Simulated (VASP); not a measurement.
# Na3IO (Pm-3m) in VASP: a series of runs

The runs below take Na3IO through single point, with PBE.

All numbers are computed with VASP 6.6.1; they aren't measurements. Logs are shortened: lines on timing, memory, paths and dates and some standing lists are left out, and cuts for length are marked.

**1. Starting point**

Symmetry: Pm-3m, No. 221, cubic system. The conventional cell has a = 4.747 Å, b = 4.747 Å, c = 4.747 Å, α = 90.00°, β = 90.00°, γ = 90.00°. O (site symmetry m-3m) has 6 Na at 2.37 Å as nearest neighbours. I (site symmetry m-3m) is surrounded by 12 Na at 3.36 Å. Na (site symmetry 4/mmm) has 2 O at 2.37 Å as nearest neighbours.

The cell was built by a generator and needn't be a form met in nature.

**2. Single point, PBE**

INCAR reads:

```
SYSTEM = Na3IO
PREC = Accurate
ENCUT = 520
EDIFF = 1E-6
ISMEAR = -1
SIGMA = 0.1
LREAL = .FALSE.
LASPH = .TRUE.
NELM = 100
ALGO = Normal
ISIF = 2
LWAVE = .FALSE.
LCHARG = .FALSE.
GGA = PE
NBANDS = 25
```

KPOINTS reads:

```
Automatic mesh
0
G
  4 4 4
  0 0 0
```

POSCAR reads:

```
Na3IO
1.0
    4.7468480000      0.0000000000      0.0000000000
    0.0000000000      4.7468480000      0.0000000000
    0.0000000000      0.0000000000      4.7468480000
O I Na
1 1 3
Direct
    0.0000000000      0.0000000000      0.0000000000
    0.5000000000      0.5000000000      0.5000000000
    0.5000000000      0.0000000000      0.0000000000
    0.0000000000      0.5000000000      0.0000000000
    0.0000000000      0.0000000000      0.5000000000
```

Potentials or basis: VASP PAW PBE potentials, release 64 (O, I, Na_pv).

Launch:

```bash
cat potpaw_PBE.64/O/POTCAR potpaw_PBE.64/I/POTCAR potpaw_PBE.64/Na_pv/POTCAR > POTCAR
mpirun -np 1 vasp_std > vasp.out
```

OUTCAR:

```text
SYSTEM = Na3IO
   PREC = Accurate
   ENCUT = 520
   EDIFF = 1E-6
   ISMEAR = -1
   LREAL = .FALSE.
   LASPH = .TRUE.
   NELM = 100
   ISIF = 2
   GGA = PE

 ion  position               nearest neighbor table
   1  0.000  0.000  0.000-   3 2.37   4 2.37   5 2.37   5 2.37   4 2.37   3 2.37
   2  0.500  0.500  0.500-
   3  0.500  0.000  0.000-   1 2.37   1 2.37
   4  0.000  0.500  0.000-   1 2.37   1 2.37
   5  0.000  0.000  0.500-   1 2.37   1 2.37

  LATTYP: Found a simple cubic cell.
 ALAT       =     4.7468480000

  Lattice vectors:

 A1 = (   4.7468480000,   0.0000000000,   0.0000000000)
 A2 = (   0.0000000000,   4.7468480000,   0.0000000000)
 A3 = (   0.0000000000,   0.0000000000,   4.7468480000)

Analysis of symmetry for initial positions (statically):
=====================================================================
 Subroutine PRICEL returns:
 Original cell was already a primitive cell.

 Routine SETGRP: Setting up the symmetry group for a
 simple cubic supercell.

 Subroutine GETGRP returns: Found 48 space group operations
 (whereof 48 operations were pure point group operations)
 out of a pool of 48 trial point group operations.

The static configuration has the point symmetry O_h .

Analysis of symmetry for dynamics (positions and initial velocities):
=====================================================================
 Subroutine PRICEL returns:
 Original cell was already a primitive cell.

 Routine SETGRP: Setting up the symmetry group for a
 simple cubic supercell.

 Subroutine GETGRP returns: Found 48 space group operations
 (whereof 48 operations were pure point group operations)
 out of a pool of 48 trial point group operations.

The dynamic configuration has the point symmetry O_h .

 Subroutine INISYM returns: Found 48 space group operations
 (whereof 48 operations are pure point group operations),
 and found     1 'primitive' translations

----------------------------------------------------------------------------------------

                                     Primitive cell

  volume of cell :     106.9587

  direct lattice vectors                    reciprocal lattice vectors
     4.746848000  0.000000000  0.000000000     0.210666109  0.000000000  0.000000000
     0.000000000  4.746848000  0.000000000     0.000000000  0.210666109  0.000000000
     0.000000000  0.000000000  4.746848000     0.000000000  0.000000000  0.210666109

  length of vectors
     4.746848000  4.746848000  4.746848000     0.210666109  0.210666109  0.210666109

  position of ions in fractional coordinates (direct lattice)
     0.000000000  0.000000000  0.000000000
     0.500000000  0.500000000  0.500000000
     0.500000000  0.000000000  0.000000000
     0.000000000  0.500000000  0.000000000
     0.000000000  0.000000000  0.500000000

  ion indices of the primitive-cell ions
   primitive index   ion index
                 1           1
                 2           2
                 3           3
                 4           4
                 5           5

----------------------------------------------------------------------------------------

 KPOINTS: Automatic mesh

Automatic generation of k-mesh.
 Grid dimensions read from file:
 generate k-points for:    4    4    4

 Generating k-lattice:

  Cartesian coordinates                     Fractional coordinates (reciprocal lattice)
     0.052666527  0.000000000  0.000000000     0.250000000  0.000000000  0.000000000
     0.000000000  0.052666527  0.000000000     0.000000000  0.250000000  0.000000000
     0.000000000  0.000000000  0.052666527     0.000000000  0.000000000  0.250000000

  Length of vectors
     0.052666527  0.052666527  0.052666527

  Shift w.r.t. Gamma in fractional coordinates (k-lattice)
     0.000000000  0.000000000  0.000000000

 Subroutine IBZKPT returns following result:
 ===========================================

 Found     10 irreducible k-points:

 Following reciprocal coordinates:
            Coordinates               Weight
  0.000000  0.000000  0.000000      1.000000
  0.250000  0.000000  0.000000      6.000000
  0.500000  0.000000  0.000000      3.000000
  0.250000  0.250000  0.000000     12.000000
  0.500000  0.250000  0.000000     12.000000
  0.500000  0.500000  0.000000      3.000000
  0.250000  0.250000  0.250000      8.000000
  0.500000  0.250000  0.250000     12.000000
  0.500000  0.500000  0.250000      6.000000
  0.500000  0.500000  0.500000      1.000000
   k-points           NKPTS =     10   k-points in BZ     NKDIM =     10   number of bands    NBANDS=     25
   number of dos      NEDOS =    301   number of ions     NIONS =      5
   total plane-waves  NPLWV =  46656
   dimension x,y,z NGX =    36 NGY =   36 NGZ =   36
   dimension x,y,z NGXF=    72 NGYF=   72 NGZF=   72
   ions per type =               1   1   3
   NGX,Y,Z   is equivalent  to a cutoff of  12.61, 12.61, 12.61 a.u.
   NGXF,Y,Z  is equivalent  to a cutoff of  25.22, 25.22, 25.22 a.u.
 SYSTEM =  Na3IO
   PREC   = accura    normal or accurate (medium, high low for compatibility)
   ISTART =      0    job   : 0-new  1-cont  2-samecut
   ICHARG =      2    charge: 1-file 2-atom 10-const
   ISPIN  =      1    spin polarized calculation?
   LNONCOLLINEAR =      F non collinear calculations
   LSORBIT =      F    spin-orbit coupling
   LASPH  =      T    aspherical Exc in radial PAW
   ENCUT  =  520.0 eV  38.22 Ry    6.18 a.u.   8.83  8.83  8.83*2*pi/ulx,y,z
   NELM   =    100;   NELMIN=  2; NELMDL= -5     # of ELM steps
   EDIFF  = 0.1E-05   stopping-criterion for ELM
[... 8 lines left out ...]
   TEBEG  =    0.0;   TEEND  =   0.0 temperature during run
   PSTRESS=    0.0 pullay stress
   NELECT =      34.0000    total number of electrons
   NUPDOWN=      -1.0000    fix difference up-down
   EMIN   =  10.00;   EMAX   =-10.00  energy-range for DOS
   EFERMI =   0.00;   METHOD = LEGACY
   ISMEAR =    -1;   SIGMA  =   0.10  broadening in eV -4-tet -1-fermi 0-gaus
   EFERMI_NEDOS =   21; number of points for ismear=-14 and -15
   IALGO  =     38    algorithm
   IMIX   =      4    mixing-type and parameters
     AMIX     =   0.40;   BMIX     =  1.00
     AMIX_MAG =   1.60;   BMIX_MAG =  1.00
  volume/ion in A,a.u.               =      21.39       144.36
  Fermi-wavevector in a.u.,A,eV,Ry     =   1.117281  2.111355 16.984387  1.248317
  Thomas-Fermi vector in A             =   2.253903
   LORBIT       =      0    0 simple, 1 ext, 2 COOP (PROOUT), +10 PAW based schemes
   GGA     = PE    functional components
   LHFCALC =     F    Hartree Fock is set to
   AEXX    =    0.0000 exact exchange contribution
   IVDW    =     0    specifies the selected vdW correction
   LEPSILON=     F    determine dielectric tensor
   LRPA    =     F    only Hartree local field effects (RPA)
 non-spin polarized calculation
  energy-cutoff  :      520.00
  volume of cell :      106.96
 maximum number of plane-waves:      2897
 NGX is ok and might be reduce to    36
   NGX = 17   NGY = 17   NGZ = 17

 number of electron      34.0000002 magnetization

 Free energy of the ion-electron system (eV)
  ---------------------------------------------------
  ext. energy  EPLUGINS =         0.00000000
  ---------------------------------------------------
  free energy    TOTEN  =       -16.72520832 eV

  energy without entropy =      -16.72518835  energy(sigma->0) =      -16.72519834

 E-fermi :   3.0768     XC(G=0):  -8.3750

 val. band max:        1.9337174199   @ k =   0.0000   0.0000   0.0000
 cond. band min:       3.8959017624   @ k =   0.0000   0.0000   0.0000
 fundamental gap:      1.9621843425
 Fermi energy:         3.0767589222

 k-point     1 :       0.0000    0.0000    0.0000
  band No.  band energies     occupation
      1     -20.7247      2.00000
      2     -20.7247      2.00000
      3     -20.7247      2.00000
      4     -20.7057      2.00000
      5     -20.7057      2.00000
      6     -20.7057      2.00000
[... 17 lines left out ...]
     24      11.2390      0.00000
     25      11.2390      0.00000

 k-point     2 :       0.2500    0.0000    0.0000
  band No.  band energies     occupation
      1     -20.7236      2.00000
      2     -20.7212      2.00000
      3     -20.7212      2.00000
      4     -20.7077      2.00000
      5     -20.7077      2.00000
      6     -20.7064      2.00000
[... 17 lines left out ...]
     24      10.2596      0.00000
     25      11.0562      0.00000

 k-point     3 :       0.5000    0.0000    0.0000
  band No.  band energies     occupation
      1     -20.7224      2.00000
      2     -20.7150      2.00000
      3     -20.7150      2.00000
      4     -20.7123      2.00000
      5     -20.7123      2.00000
      6     -20.7071      2.00000
[... 17 lines left out ...]
     24      10.4847      0.00000
     25      11.0058      0.00000

 k-point     4 :       0.2500    0.2500    0.0000
  band No.  band energies     occupation
      1     -20.7326      2.00000
      2     -20.7184      2.00000
      3     -20.7164      2.00000
      4     -20.7127      2.00000
      5     -20.7088      2.00000
      6     -20.6963      2.00000
[... 17 lines left out ...]
     24      10.2427      0.00000
     25      11.0056      0.00000

 k-point     5 :       0.5000    0.2500    0.0000
  band No.  band energies     occupation
      1     -20.7374      2.00000
      2     -20.7146      2.00000
      3     -20.7142      2.00000
      4     -20.7135      2.00000
      5     -20.7121      2.00000
      6     -20.6908      2.00000
[... 17 lines left out ...]
     24      10.6996      0.00000
     25      11.0370      0.00000

 k-point     6 :       0.5000    0.5000    0.0000
  band No.  band energies     occupation
      1     -20.7464      2.00000
      2     -20.7141      2.00000
      3     -20.7141      2.00000
      4     -20.7119      2.00000
      5     -20.7119      2.00000
      6     -20.6824      2.00000
[... 17 lines left out ...]
     24      11.4505      0.00000
     25      11.4505      0.00000

 k-point     7 :       0.2500    0.2500    0.2500
  band No.  band energies     occupation
      1     -20.7348      2.00000
      2     -20.7278      2.00000
      3     -20.7278      2.00000
      4     -20.6996      2.00000
      5     -20.6996      2.00000
      6     -20.6941      2.00000
[... 17 lines left out ...]
     24      11.9040      0.00000
     25      11.9042      0.00000

 k-point     8 :       0.5000    0.2500    0.2500
  band No.  band energies     occupation
      1     -20.7384      2.00000
      2     -20.7339      2.00000
      3     -20.7295      2.00000
      4     -20.6980      2.00000
      5     -20.6928      2.00000
      6     -20.6895      2.00000
[... 17 lines left out ...]
     24      11.5325      0.00000
     25      12.0300      0.00000

 k-point     9 :       0.5000    0.5000    0.2500
  band No.  band energies     occupation
      1     -20.7458      2.00000
      2     -20.7356      2.00000
      3     -20.7356      2.00000
      4     -20.6912      2.00000
      5     -20.6912      2.00000
      6     -20.6824      2.00000
[... 17 lines left out ...]
     24      10.8315      0.00000
     25      12.0604      0.00000

 k-point    10 :       0.5000    0.5000    0.5000
  band No.  band energies     occupation
      1     -20.7451      2.00000
      2     -20.7451      2.00000
      3     -20.7451      2.00000
      4     -20.6824      2.00000
      5     -20.6824      2.00000
      6     -20.6824      2.00000
[... 17 lines left out ...]
     24       9.9022      0.00000
     25      12.2163      0.00000

------------------------ aborting loop because EDIFF is reached ----------------------------------------

  FORCE on cell =-STRESS in cart. coord.  units (eV):
  Direction    XX          YY          ZZ          XY          YZ          ZX
  --------------------------------------------------------------------------------------
  -------------------------------------------------------------------------------------
  Total       -0.0986007     -0.0986007     -0.0986007     -0.0000000      0.0000000      0.0000000
  in kB       -1.4769803     -1.4769803     -1.4769803     -0.0000000      0.0000000      0.0000000
  external PRESSURE =      -1.4769803 kB  Pullay stress =       0.0000000 kB

 VOLUME and BASIS-vectors are now :
 -----------------------------------------------------------------------------
  energy-cutoff  :      520.00
  volume of cell :      106.96
      direct lattice vectors                 reciprocal lattice vectors
     4.746848000  0.000000000  0.000000000     0.210666109  0.000000000  0.000000000
     0.000000000  4.746848000  0.000000000     0.000000000  0.210666109  0.000000000
     0.000000000  0.000000000  4.746848000     0.000000000  0.000000000  0.210666109

 POSITION                                       TOTAL-FORCE (eV/Angst)
 -----------------------------------------------------------------------------------
      0.00000      0.00000      0.00000         0.000000      0.000000      0.000000
      2.37342      2.37342      2.37342         0.000000      0.000000      0.000000
      2.37342      0.00000      0.00000         0.000000      0.000000      0.000000
      0.00000      2.37342      0.00000         0.000000      0.000000      0.000000
      0.00000      0.00000      2.37342         0.000000      0.000000      0.000000
 -----------------------------------------------------------------------------------
    total drift:                                0.000000      0.000000     -0.000000

  FREE ENERGIE OF THE ION-ELECTRON SYSTEM (eV)
  ---------------------------------------------------
  free  energy   TOTEN  =       -16.7252083244 eV

  energy  without entropy=      -16.7251883533  energy(sigma->0) =      -16.72519834
```

Wall time 18 s (1 thread of Intel Xeon 6975P-C (Granite Rapids), shared host); peak memory 0.21 GiB.

What came out:

```yaml
Free_energy: -16.7252 eV
Pressure: -0.1 GPa
Band_gap_on_the_k_mesh: 1.96 eV, direct
```

Caveat: spin-orbit coupling is left out, which moves the levels of the heavy elements.

**3. Single point, PBE**

INCAR reads:

```
  PREC = Accurate
  ENCUT = 520
  EDIFF = 1E-6
  ISMEAR = -1
  SIGMA = 0.1
  LREAL = False
  LASPH = True
  NELM = 60
  ALGO = Normal
  ISIF = 2
  LWAVE = False
  LCHARG = False
  GGA = PE
  NBANDS = 25
```

KPOINTS reads:

```
Automatic mesh
0
Gamma
  4 4 4
```

POSCAR is that of step 2.

Potentials or basis: VASP PAW PBE potentials, release 64 (O, I, Na_pv).

Launch:

```bash
cat potpaw_PBE.64/O/POTCAR potpaw_PBE.64/I/POTCAR potpaw_PBE.64/Na_pv/POTCAR > POTCAR
mpirun -np 1 vasp_std > vasp.out
```

It took 17 s on 1 thread of Intel Xeon 6975P-C (Granite Rapids), shared host; peak memory 0.21 GiB.

Results (log left out):

```yaml
Free_energy: -16.7252 eV
Pressure: -0.1 GPa
Band_gap_on_the_k_mesh: 1.96 eV, direct
```

Levels at points of the mesh, in eV from the valence-band top:
```tsv
k point	band 13	band 14	band 15	band 16	band 17	band 18	band 19	band 20	band 21	band 22
(0.00, 0.00, 0.00)	-2.49	-2.49	0.00	0.00	0.00	1.96	3.87	3.87	7.81	7.81
(0.50, 0.00, 0.00)	-2.32	-2.32	-0.70	-0.21	-0.21	3.92	4.44	5.80	6.52	6.52
(0.50, 0.50, 0.00)	-3.45	-2.23	-0.19	-0.19	-0.16	3.54	4.03	6.12	6.12	7.50
(0.50, 0.50, 0.50)	-3.11	-3.11	-0.69	-0.69	-0.69	4.90	4.90	4.90	7.70	7.97
```

Caveat: spin-orbit coupling is left out, which moves the levels of the heavy elements.

**4. Single point, PBE**

INCAR reads:

```
ALGO     = Fast           # electronic algorithm
EDIFF    = 1E-6           # SCF threshold, eV
ENCUT    = 520            # plane-wave cutoff, eV
GGA      = PE             # functional
ISIF     = 2              # what is computed and relaxed
ISMEAR   = 1              # smearing method
LASPH    = T              # aspherical terms in the spheres
LCHARG   = F              # write CHGCAR
LREAL    = F              # projectors in reciprocal space
LWAVE    = F              # write WAVECAR
NBANDS   = 25             # bands
NELM     = 60             # most SCF steps
PREC     = Accurate       # precision mode
SIGMA    = 0.15           # smearing width, eV
```

KPOINTS reads:

```
k-points
0
Gamma
  4 4 4
```

POSCAR is that of step 3.

Launch:

```bash
cat potpaw_PBE.64/O/POTCAR potpaw_PBE.64/I/POTCAR potpaw_PBE.64/Na_pv/POTCAR > POTCAR
mpirun -np 1 vasp_std > vasp.out
```

It took 15 s on 1 thread of Intel Xeon 6975P-C (Granite Rapids), shared host; peak memory 0.21 GiB.

The run converged. Its results:

```yaml
Free_energy: -16.7181 eV
Pressure: -0.2 GPa
Band_gap_on_the_k_mesh: 1.96 eV, direct
```

Levels at points of the mesh, in eV from the valence-band top:
| k point | band 14 | band 15 | band 16 | band 17 | band 18 | band 19 | band 20 | band 21 |
| --- | --- | --- | --- | --- | --- | --- | --- | --- |
| (0.00, 0.00, 0.00) | -2.49 | 0.00 | 0.00 | 0.00 | 1.96 | 3.87 | 3.87 | 7.81 |
| (0.50, 0.00, 0.00) | -2.32 | -0.70 | -0.21 | -0.21 | 3.92 | 4.44 | 5.80 | 6.52 |
| (0.50, 0.50, 0.00) | -2.23 | -0.19 | -0.19 | -0.16 | 3.55 | 4.03 | 6.12 | 6.12 |
| (0.50, 0.50, 0.50) | -3.11 | -0.69 | -0.69 | -0.69 | 4.90 | 4.90 | 4.90 | 7.70 |

Caveat: spin-orbit coupling is left out, which moves the levels of the heavy elements.
